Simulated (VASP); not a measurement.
Output of a VASP run:

**OSZICAR**
```
       N       E                     dE             d eps       ncg     rms          rms(c)
DAV:   1     0.542026212313E+03    0.54203E+03   -0.24667E+04  2360   0.141E+03
DAV:   2    -0.219522761420E+02   -0.56398E+03   -0.53839E+03  2768   0.461E+02
DAV:   3    -0.679919145116E+02   -0.46040E+02   -0.45626E+02  2680   0.136E+02
DAV:   4    -0.687969305084E+02   -0.80502E+00   -0.80091E+00  2696   0.186E+01
DAV:   5    -0.688080513474E+02   -0.11121E-01   -0.11115E-01  2592   0.226E+00    0.419E+01
DAV:   6    -0.569358338996E+02    0.11872E+02   -0.12641E+02  2712   0.830E+01    0.312E+01
DAV:   7    -0.549340585618E+02    0.20018E+01   -0.92614E+01  2880   0.769E+01    0.198E+01
DAV:   8    -0.522750375895E+02    0.26590E+01   -0.54529E+00  2544   0.192E+01    0.848E+00
DAV:   9    -0.516728238199E+02    0.60221E+00   -0.25977E+00  2952   0.120E+01    0.209E+00
DAV:  10    -0.516733530512E+02   -0.52923E-03   -0.16981E-01  2576   0.321E+00    0.137E+00
DAV:  11    -0.516694261714E+02    0.39269E-02   -0.33641E-02  2568   0.132E+00    0.526E-01
DAV:  12    -0.516695576446E+02   -0.13147E-03   -0.90262E-03  2912   0.656E-01    0.236E-01
DAV:  13    -0.516697676282E+02   -0.20998E-03   -0.85726E-04  2840   0.218E-01    0.177E-01
DAV:  14    -0.516695753533E+02    0.19227E-03   -0.25792E-04  2824   0.170E-01    0.867E-02
DAV:  15    -0.516695418639E+02    0.33489E-04   -0.16620E-04  2712   0.114E-01    0.401E-02
DAV:  16    -0.516695335400E+02    0.83239E-05   -0.53972E-05  2960   0.690E-02    0.106E-02
DAV:  17    -0.516695333719E+02    0.16800E-06   -0.45324E-06  2248   0.169E-02
   1 F= -.51669533E+02 E0= -.51590202E+02  d E =-.158663E+00  mag=     1.9993
```

**OUTCAR**
```
------------------------ aborting loop because EDIFF is reached ----------------------------------------
  FORCE on cell =-STRESS in cart. coord.  units (eV):
  Direction    XX          YY          ZZ          XY          YZ          ZX
  --------------------------------------------------------------------------------------
  Total       -6.5402440     -6.5402440    -12.6961022     -0.0000000      0.0000000      0.0000000
  in kB     -163.5678433   -163.5678433   -317.5224115     -0.0000000      0.0000000      0.0000000
  external PRESSURE =    -214.8860327 kB  Pullay stress =       0.0000000 kB
  volume of cell :       64.06
      direct lattice vectors                 reciprocal lattice vectors
     4.560385000  0.000000000  0.000000000     0.219279732  0.000000000  0.000000000
     0.000000000  4.560385000  0.000000000     0.000000000  0.219279732  0.000000000
     0.000000000  0.000000000  3.080375000     0.000000000  0.000000000  0.324635799
  FREE ENERGIE OF THE ION-ELECTRON SYSTEM (eV)
  ---------------------------------------------------
  free  energy   TOTEN  =       -51.6695333719 eV

  energy  without entropy=      -51.5108704903  energy(sigma->0) =      -51.59020193

 total charge

# of ion       s       p       d       tot
------------------------------------------
    1        2.255   6.275   2.791  11.321
    2        2.255   6.275   2.791  11.321
    3        1.595   3.448   0.000   5.043
    4        1.595   3.448   0.000   5.043
    5        1.595   3.448   0.000   5.043
    6        1.595   3.448   0.000   5.043
--------------------------------------------------
tot         10.890  26.344   5.581  42.815

 magnetization (x)

# of ion       s       p       d       tot
------------------------------------------
    1        0.014   0.011   1.074   1.099
    2        0.014   0.011   1.074   1.099
    3       -0.002  -0.074   0.000  -0.076
    4       -0.002  -0.074   0.000  -0.076
    5       -0.002  -0.074   0.000  -0.076
    6       -0.002  -0.074   0.000  -0.076
--------------------------------------------------
tot          0.020  -0.272   2.148   1.896
```
(Selected blocks of OUTCAR.)

File POSCAR:
```
VO2
1
    4.5603850000     0.0000000000     0.0000000000
    0.0000000000     4.5603850000     0.0000000000
    0.0000000000     0.0000000000     3.0803750000
V O
2 4
Direct
  0.0000000000   0.0000000000   0.0000000000
  0.5000000000   0.5000000000   0.5000000000
  0.2996400000   0.2996400000   0.0000000000
  0.7003600000   0.7003600000   0.0000000000
  0.2003600000   0.7996400000   0.5000000000
  0.7996400000   0.2003600000   0.5000000000
```

**Question.** Write an INCAR and KPOINTS that could have produced this output.

**Answer.** One answer among several that fit: the input of the run itself, PBE GGA, plane waves, VASP's PBE PAW potentials (set 64).

**KPOINTS**
```
Automatic mesh
0
gamma
 4 4 5
```

INCAR:
```
ALGO  =  Normal
EDIFF  =  1E-6
ENCUT  =  400
GGA  =  PE
ISIF  =  2
ISMEAR  =  -1
ISPIN  =  2
LASPH  =  .TRUE.
LCHARG  =  .FALSE.
LMAXMIX  =  4
LORBIT  =  11
LREAL  =  .FALSE.
LWAVE  =  .FALSE.
NELM  =  100
PREC  =  Accurate
SIGMA  =  0.1
SYSTEM  =  VO2
```

POTCAR, in this order: V_sv O (PBE.64 set). Program: vasp_std. The INCAR's line for the spin-polarised start is left out here.

At this cut-off the stress carries a Pulay error, which pulls relaxed volumes low.  The run has a spin-polarised start. Other spin orders were not tried in this run.

The structure comes from a computed database's VO2 entry; how it stands against other phases isn't given here. The cell was not relaxed at this level. The k-mesh is coarse (spacing up to 0.41 per Å, 2π included), so the numbers may not be converged in it. The run is one of a series of settings (KPOINTS 4×4×5 Γ-centred mesh against the base run), some of them coarse on purpose.
